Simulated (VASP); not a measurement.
Level of theory: PBEsol GGA, VASP's PBE PAW potentials (set 64) (plane waves; VASP 6.6.1).

VASP ran on this input.

### KPOINTS
```
k-points along high-symmetry lines
10
Line-mode
Reciprocal
  0.000000   0.000000   0.000000 ! GAMMA
  0.000000   0.000000   0.500000 ! X

  0.000000   0.000000   0.500000 ! X
  0.250000   0.250000   0.250000 ! P

  0.250000   0.250000   0.250000 ! P
  0.000000   0.500000   0.000000 ! N

  0.000000   0.500000   0.000000 ! N
  0.000000   0.000000   0.000000 ! GAMMA

  0.000000   0.000000   0.000000 ! GAMMA
  0.500000   0.500000  -0.500000 ! M

  0.500000   0.500000  -0.500000 ! M
  0.292118   0.707882  -0.292118 ! S

 -0.292118   0.292118   0.292118 ! S_0
  0.000000   0.000000   0.000000 ! GAMMA

  0.000000   0.000000   0.500000 ! X
 -0.084236   0.084236   0.500000 ! R

  0.500000   0.500000  -0.084236 ! G
  0.500000   0.500000  -0.500000 ! M
```

INCAR:
```
SYSTEM=Si2W
PREC=Accurate; ENCUT=400; LREAL=F
LASPH=T; ICHARG=11
EDIFF=1E-7; NELM=100; ALGO=Normal
LMAXMIX=6
ISMEAR=0; SIGMA=0.05
GGA=PS
LWAVE=F; LCHARG=F; LORBIT=11
```

### POSCAR
```
Si2W
1
   -1.6017021025     1.6017021025     3.9110815777
    1.6017021025    -1.6017021025     3.9110815777
    1.6017021025     1.6017021025    -3.9110815777
Si W
2 1
Direct
  0.3344775792   0.3344775792   0.0000000000
  0.6655224208   0.6655224208   0.0000000000
  0.0000000000   0.0000000000   0.0000000000
```

POTCAR, in this order: Si W_sv (PBE.64 set). Program: vasp_std. Read from the step before: CHGCAR.

What VASP printed:

File OSZICAR:
```
       N       E                     dE             d eps       ncg     rms          rms(c)
DAV:   1     0.109193113387E+03    0.10919E+03   -0.97873E+03  2700   0.124E+03
DAV:   2    -0.221029600073E+02   -0.13130E+03   -0.12924E+03  3148   0.320E+02
DAV:   3    -0.255153311318E+02   -0.34124E+01   -0.32516E+01  3597   0.464E+01
DAV:   4    -0.255413801800E+02   -0.26049E-01   -0.26043E-01  3085   0.461E+00
DAV:   5    -0.255417238412E+02   -0.34366E-03   -0.34365E-03  3568   0.521E-01
DAV:   6    -0.255417318148E+02   -0.79736E-05   -0.79731E-05  3162   0.771E-02
DAV:   7    -0.255417320665E+02   -0.25175E-06   -0.25196E-06  3632   0.126E-02
DAV:   8    -0.255417320745E+02   -0.79508E-08   -0.79510E-08  2676   0.229E-03
   1 F= -.25541732E+02 E0= -.25541240E+02  d E =-.984561E-03
```

OUTCAR:
```
 val. band max:       12.0576911075   @ k =   0.2500   0.2500   0.2500

 cond. band min:      12.0851053739   @ k =   0.0000   0.0000   0.0556



 k-point     1 :       0.0000    0.0000    0.0000
  band No.  band energies     occupation
      1     -61.8195      2.00000
      2     -26.0943      2.00000
      3     -26.0626      2.00000
      4     -26.0626      2.00000
      5      -2.1677      2.00000
      6       5.0572      2.00000
      7       8.2314      2.00000
      8       8.5782      2.00000
      9       9.1123      2.00000
     10       9.1123      2.00000
     11      12.6019      0.00000
     12      14.7820      0.00000
     13      14.8424      0.00000
     14      15.1039      0.00000
     15      15.1039      0.00000

 k-point     2 :       0.0000    0.0000    0.0556
  band No.  band energies     occupation
      1     -61.8190      2.00000
      2     -26.0930      2.00000
      3     -26.0693      2.00000
      4     -26.0685      2.00000
      5      -2.0664      2.00000
      6       5.1504      2.00000
      7       7.8694      2.00000
      8       8.6024      2.00000
      9       8.8442      2.00000
     10       9.4907      2.00000
     11      12.0851      0.87544
     12      14.6282      0.00000
     13      15.1609      0.00000
     14      15.1793      0.00000
     15      15.2047      0.00000

 k-point     3 :       0.0000    0.0000    0.1111
  band No.  band energies     occupation
      1     -61.8176      2.00000
      2     -26.0893      2.00000
      3     -26.0884      2.00000
      4     -26.0854      2.00000
      5      -1.7669      2.00000
      6       5.4144      2.00000
      7       7.3413      2.00000
      8       8.2073      2.00000
      9       8.6787      2.00000
     10      10.0027      2.00000
     11      10.9670      2.00000
     12      14.4201      0.00000
     13      15.3773      0.00000
     14      15.4195      0.00000
     15      15.8048      0.00000

...
```

The density is held fixed in this step, so its total energy and stress have no physical meaning. The printed band maximum and minimum don't bound a gap: band 11 is empty at Γ and filled a little way towards X, so it crosses the Fermi level and the crystal is a metal at this level. Unless said otherwise, spin-orbit coupling is left out, though it shifts the bands of the heavy elements here.

The structure comes from a measured Si2W entry (I4/mmm) of the Crystallography Open Database, whose conditions weren't checked. It was relaxed first.
